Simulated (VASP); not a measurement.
# Sb in VASP: single point with HSE06

Aim: the single point of Sb with HSE06.

Program: VASP 6.6.1. These are calculated values, not measurements. Logs are shortened: lines on timing, memory, paths and dates and some standing lists are left out, and cuts for length are marked.

**1. The cell of the first run**

The cell holds a slab with vacuum, 4 atoms: a = 4.078 Å, b = 4.078 Å, c = 37.800 Å, α = 90.00°, β = 90.00°, γ = 120.00°.

**2. Single point, HSE06**

POSCAR reads:

```
Sb
1.0
    4.0784639480      0.0000000000      0.0000000000
   -2.0392319740      3.5320533874      0.0000000000
    0.0000000000      0.0000000000     37.8000000000
Sb
4
Direct
    0.3333333333      0.6666666667      0.4468740392
    0.6666666667      0.3333333333      0.4033444523
    0.6666666667      0.3333333333      0.5966555477
    0.3333333333      0.6666666667      0.5531259608
```

INCAR.step1 reads:

```
SYSTEM = Sb
PREC = Accurate ; ENCUT = 520
EDIFF = 1E-5 ; ISMEAR = 0
SIGMA = 0.01 ; LREAL = .False.
LASPH = .True. ; NELM = 60
ALGO = Normal ; ISIF = 2
LWAVE = .True. ; LDIPOL = .True.
IDIPOL = 3 ; DIPOL = 0.5 0.5 0.500
NBANDS = 18 ; GGA = PE
LUSENCCL = .False.
```

INCAR.step2 reads:

```
SYSTEM = Sb
PREC = Accurate ; ENCUT = 520
EDIFF = 1E-7 ; ISMEAR = 0
SIGMA = 0.01 ; LREAL = .False.
LASPH = .True. ; NELM = 60
ALGO = Normal ; ISIF = 2
LWAVE = .False. ; LCHARG = .True.
LDIPOL = .True. ; IDIPOL = 3
DIPOL = 0.5 0.5 0.500 ; GGA = PE
LHFCALC = .True. ; HFSCREEN = 0.2079
PRECFOCK = Normal ; LELF = .True.
LVHAR = .True. ; LVACPOTAV = .True.
NBANDS = 18 ; ISTART = 1
LUSENCCL = .False.
```

KPOINTS reads:

```
regular mesh
0
Gamma
  3 3 1
  0 0 0
```

Potentials or basis: VASP PAW PBE potentials, release 64 (Sb).

Launch:

```
cat potpaw_PBE.64/Sb/POTCAR > POTCAR
cp INCAR.step1 INCAR
mpirun -np 1 vasp_std > vasp.out
cp INCAR.step2 INCAR
mpirun -np 1 vasp_std > vasp.out
```

OUTCAR:

```text
SYSTEM = Sb
   PREC = Accurate
   ENCUT = 520
   EDIFF = 1E-7
   ISMEAR = 0
   LREAL = .False.
   LASPH = .True.
   NELM = 60
   ISIF = 2
   GGA = PE
   LHFCALC = .True.
   HFSCREEN = 0.2079
   PRECFOCK = Normal
   ISTART = 1

 ion  position               nearest neighbor table
   1  0.333  0.667  0.447-   2 2.87   2 2.87   2 2.87
   2  0.667  0.333  0.403-   1 2.87   1 2.87   1 2.87
   3  0.667  0.333  0.597-   4 2.87   4 2.87   4 2.87
   4  0.333  0.667  0.553-   3 2.87   3 2.87   3 2.87

  LATTYP: Found a hexagonal cell.
 ALAT       =     4.0784639480
 C/A-ratio  =     9.2681952034

  Lattice vectors:

 A1 = (   4.0784639480,   0.0000000000,   0.0000000000)
 A2 = (  -2.0392319740,   3.5320533874,   0.0000000000)
 A3 = (   0.0000000000,   0.0000000000,  37.8000000000)

Analysis of symmetry for initial positions (statically):
=====================================================================
 Subroutine PRICEL returns:
 Original cell was already a primitive cell.

 Routine SETGRP: Setting up the symmetry group for a
 hexagonal supercell.

 Subroutine GETGRP returns: Found 12 space group operations
 (whereof 12 operations were pure point group operations)
 out of a pool of 24 trial point group operations.

The static configuration has the point symmetry D_3h.

Analysis of symmetry for dynamics (positions and initial velocities):
=====================================================================
 Subroutine PRICEL returns:
 Original cell was already a primitive cell.

 Routine SETGRP: Setting up the symmetry group for a
 hexagonal supercell.

 Subroutine GETGRP returns: Found 12 space group operations
 (whereof 12 operations were pure point group operations)
 out of a pool of 24 trial point group operations.

The dynamic configuration has the point symmetry D_3h.

 Subroutine INISYM returns: Found 12 space group operations
 (whereof 12 operations are pure point group operations),
 and found     1 'primitive' translations

----------------------------------------------------------------------------------------

                                     Primitive cell

  volume of cell :     544.5223

  direct lattice vectors                    reciprocal lattice vectors
     4.078463948  0.000000000  0.000000000     0.245190349  0.141560714 -0.000000000
    -2.039231974  3.532053387  0.000000000     0.000000000  0.283121428  0.000000000
     0.000000000  0.000000000 37.800000000     0.000000000 -0.000000000  0.026455026

  length of vectors
     4.078463948  4.078463948 37.800000000     0.283121428  0.283121428  0.026455026

  position of ions in fractional coordinates (direct lattice)
     0.333333333  0.666666667  0.446874039
     0.666666667  0.333333333  0.403344452
     0.666666667  0.333333333  0.596655548
     0.333333333  0.666666667  0.553125961

  ion indices of the primitive-cell ions
   primitive index   ion index
                 1           1
                 2           2
                 3           3
                 4           4

----------------------------------------------------------------------------------------

 KPOINTS: regular mesh

Automatic generation of k-mesh.
 Grid dimensions read from file:
 generate k-points for:    3    3    1

 Generating k-lattice:

  Cartesian coordinates                     Fractional coordinates (reciprocal lattice)
     0.081730116  0.047186905 -0.000000000     0.333333333  0.000000000  0.000000000
     0.000000000  0.094373809  0.000000000     0.000000000  0.333333333  0.000000000
     0.000000000 -0.000000000  0.026455026     0.000000000  0.000000000  1.000000000

  Length of vectors
     0.094373809  0.094373809  0.026455026

  Shift w.r.t. Gamma in fractional coordinates (k-lattice)
     0.000000000  0.000000000  0.000000000

 Subroutine IBZKPT returns following result:
 ===========================================

 Found      3 irreducible k-points:

 Following reciprocal coordinates:
            Coordinates               Weight
  0.000000  0.000000  0.000000      1.000000
  0.333333  0.000000  0.000000      6.000000
  0.333333  0.333333  0.000000      2.000000
   k-points           NKPTS =      3   k-points in BZ     NKDIM =      9   number of bands    NBANDS=     18
   number of dos      NEDOS =    301   number of ions     NIONS =      4
   total plane-waves  NPLWV = 259200
   dimension x,y,z NGX =    30 NGY =   30 NGZ =  288
   dimension x,y,z NGXF=    60 NGYF=   60 NGZF=  576
   ions per type =               4
   NGX,Y,Z   is equivalent  to a cutoff of  12.23, 12.23, 12.67 a.u.
   NGXF,Y,Z  is equivalent  to a cutoff of  24.46, 24.46, 25.33 a.u.
 SYSTEM =  Sb
   PREC   = accura    normal or accurate (medium, high low for compatibility)
   ISTART =      1    job   : 0-new  1-cont  2-samecut
   ICHARG =      0    charge: 1-file 2-atom 10-const
   ISPIN  =      1    spin polarized calculation?
   LNONCOLLINEAR =      F non collinear calculations
   LSORBIT =      F    spin-orbit coupling
   LASPH  =      T    aspherical Exc in radial PAW
   ENCUT  =  520.0 eV  38.22 Ry    6.18 a.u.   7.58  7.58 70.28*2*pi/ulx,y,z
   NELM   =     60;   NELMIN=  2; NELMDL=  0     # of ELM steps
   EDIFF  = 0.1E-06   stopping-criterion for ELM
   LREAL  =      F    real-space projection
   EDIFFG = 0.1E-05   stopping-criterion for IOM
   NSW    =      0    number of steps for IOM
   IBRION =     -1    ionic relax: 0-MD 1-quasi-New 2-CG
   NFREE  =      0    steps in history (QN), initial steepest desc. (CG)
   ISIF   =      2    stress and relaxation
   ISYM   =      3    0-nonsym 1-usesym 2-fastsym
   POTIM  = 0.5000    time-step for ionic-motion
   TEBEG  =    0.0;   TEEND  =   0.0 temperature during run
   PSTRESS=    0.0 pullay stress
   NELECT =      20.0000    total number of electrons
   NUPDOWN=      -1.0000    fix difference up-down
   EMIN   =  10.00;   EMAX   =-10.00  energy-range for DOS
   EFERMI =   0.00;   METHOD = LEGACY
   ISMEAR =     0;   SIGMA  =   0.01  broadening in eV -4-tet -1-fermi 0-gaus
   EFERMI_NEDOS =   21; number of points for ismear=-14 and -15
   IALGO  =     38    algorithm
   IMIX   =      1    mixing-type and parameters
     AMIX     =   0.40;   BMIX     =  1.00
     AMIX_MAG =   1.60;   BMIX_MAG =  1.00
  volume/ion in A,a.u.               =     136.13       918.65
  Fermi-wavevector in a.u.,A,eV,Ry     =   0.544185  1.028360  4.029187  0.296137
  Thomas-Fermi vector in A             =   1.572994
   LORBIT       =      0    0 simple, 1 ext, 2 COOP (PROOUT), +10 PAW based schemes
   GGA     = PE    functional components
   LHFCALC =     T    Hartree Fock is set to
   PRECFOCK=normal    Normal, Fast or Accurate (Low or Medium for compatibility)
   ENCUT4O =  -1.0   cutoff for four orbital integrals eV
   NKREDX  =     1    reduce k-point grid by
   NKREDY  =     1    reduce k-point grid by
   NKREDZ  =     1    reduce k-point grid by
   AEXX    =    0.2500 exact exchange contribution
   HFSCREEN=    0.2079 screening length (either q_TF or 0.3 A-1)
   HFSCREENC=   0.2079 screening length for correlation (either q_TF or 0.3 A-1)
   ENCUTFOCK=  -1.0 apply spherical cutoff to Coloumb kernel
   IVDW    =     0    specifies the selected vdW correction
   LEPSILON=     F    determine dielectric tensor
   LRPA    =     F    only Hartree local field effects (RPA)
 non-spin polarized calculation
 Gauss-broadening in eV      SIGMA  =   0.01
  energy-cutoff  :      520.00
  volume of cell :      544.52
 maximum number of plane-waves:     14667
 NGX is ok and might be reduce to    30
  NGX = 24; NGY = 24; NGZ =216

 number of electron      20.0000000 magnetization

 dipolmoment           0.000000      0.000000     -0.000000 electrons x Angstroem

 Free energy of the ion-electron system (eV)
  ---------------------------------------------------
  ext. energy  EPLUGINS =         0.00000000
  ---------------------------------------------------
  free energy    TOTEN  =       -19.26940240 eV

  energy without entropy =      -19.26940240  energy(sigma->0) =      -19.26940240

 E-fermi :  -2.4963     XC(G=0):  -2.1953

 val. band max:       -2.5649633644   @ k =   0.0000   0.0000   0.0000
 cond. band min:      -1.0338210805   @ k =   0.3333   0.0000   0.0000
 fundamental gap:      1.5311422839
 Fermi energy:        -2.4962867716

 k-point     1 :       0.0000    0.0000    0.0000
  band No.  band energies     occupation
      1     -15.1072      2.00000
      2     -15.0498      2.00000
      3      -9.6913      2.00000
      4      -9.2652      2.00000
      5      -3.8472      2.00000
      6      -2.6208      2.00000
      7      -2.6208      2.00000
      8      -2.6144      2.00000
      9      -2.5650      2.00000
     10      -2.5650      2.00000
     11      -0.3188      0.00000
     12       0.1401      0.00000
     13       0.8490      0.00000
     14       0.8490      0.00000
     15       0.9736      0.00000
     16       0.9736      0.00000
     17       2.2048      0.00000
     18       2.2690      0.00000

 k-point     2 :       0.3333    0.0000    0.0000
  band No.  band energies     occupation
      1     -13.8354      2.00000
      2     -13.7716      2.00000
      3     -10.1565      2.00000
      4      -9.9589      2.00000
      5      -6.1414      2.00000
      6      -5.7988      2.00000
      7      -4.0429      2.00000
      8      -3.9872      2.00000
      9      -3.8772      2.00000
     10      -3.1434      2.00000
     11      -1.0338      0.00000
     12      -0.4017      0.00000
     13       0.8872      0.00000
     14       1.5356      0.00000
     15       1.5838      0.00000
     16       1.8834      0.00000
     17       3.2292      0.00000
     18       3.4745      0.00000

 k-point     3 :       0.3333    0.3333    0.0000
  band No.  band energies     occupation
      1     -11.9567      2.00000
      2     -11.8562      2.00000
      3     -11.8497      2.00000
      4     -11.7896      2.00000
      5      -6.5282      2.00000
      6      -6.4575      2.00000
      7      -5.0698      2.00000
      8      -4.6725      2.00000
      9      -4.5307      2.00000
     10      -4.1777      2.00000
     11      -0.8531      0.00000
     12      -0.3483      0.00000
     13       1.2311      0.00000
     14       1.2447      0.00000
     15       2.1925      0.00000
     16       2.3981      0.00000
     17       4.2622      0.00000
     18       5.2906      0.00000

------------------------ aborting loop because EDIFF is reached ----------------------------------------

  FORCE on cell =-STRESS in cart. coord.  units (eV):
  Direction    XX          YY          ZZ          XY          YZ          ZX
  --------------------------------------------------------------------------------------
  -------------------------------------------------------------------------------------
  Total        1.8252636      1.8252636     -1.8485693      0.0000000      0.0000000      0.0000000
  in kB        5.3705714      5.3705714     -5.4391448      0.0000000      0.0000000      0.0000000
  external PRESSURE =       1.7673327 kB  Pullay stress =       0.0000000 kB

 VOLUME and BASIS-vectors are now :
 -----------------------------------------------------------------------------
  energy-cutoff  :      520.00
  volume of cell :      544.52
      direct lattice vectors                 reciprocal lattice vectors
     4.078463948  0.000000000  0.000000000     0.245190349  0.141560714 -0.000000000
    -2.039231974  3.532053387  0.000000000     0.000000000  0.283121428  0.000000000
     0.000000000  0.000000000 37.800000000     0.000000000 -0.000000000  0.026455026

 POSITION                                       TOTAL-FORCE (eV/Angst)
 -----------------------------------------------------------------------------------
     -0.00000      2.35470     16.89184         0.000000      0.000000     -0.733833
      2.03923      1.17735     15.24642        -0.000000      0.000000      0.654642
      2.03923      1.17735     22.55358        -0.000000      0.000000     -0.654642
     -0.00000      2.35470     20.90816         0.000000      0.000000      0.733833
 -----------------------------------------------------------------------------------
    total drift:                               -0.000000      0.000000     -0.000000

  FREE ENERGIE OF THE ION-ELECTRON SYSTEM (eV)
  ---------------------------------------------------
  free  energy   TOTEN  =       -19.2694023982 eV

  energy  without entropy=      -19.2694023982  energy(sigma->0) =      -19.26940240

 vacuum level on the upper side and lower side of the slab         2.506         2.506
```

It took 2.7 min on 1 × NVIDIA H100 80GB with 1 thread of AMD EPYC 7R13 (Zen 3), shared host; peak memory 1.4 GiB.

Results:

```
Free energy            : -19.2694 eV
Largest force          : 0.734 eV/Å
Band gap on the k mesh : 1.53 eV, indirect (least direct gap 2.11 eV)
```

Forces on the atoms (eV/Å):
```
Sb   0.000  0.000 -0.734
Sb   0.000  0.000  0.655
Sb   0.000  0.000 -0.655
Sb   0.000  0.000  0.734
```

Caveat: the k points lie up to 0.59 Å⁻¹ apart; the PAW data sets were made with another functional, which shifts forces and pressure a little; spin-orbit coupling is left out, which moves the levels of the heavy elements.
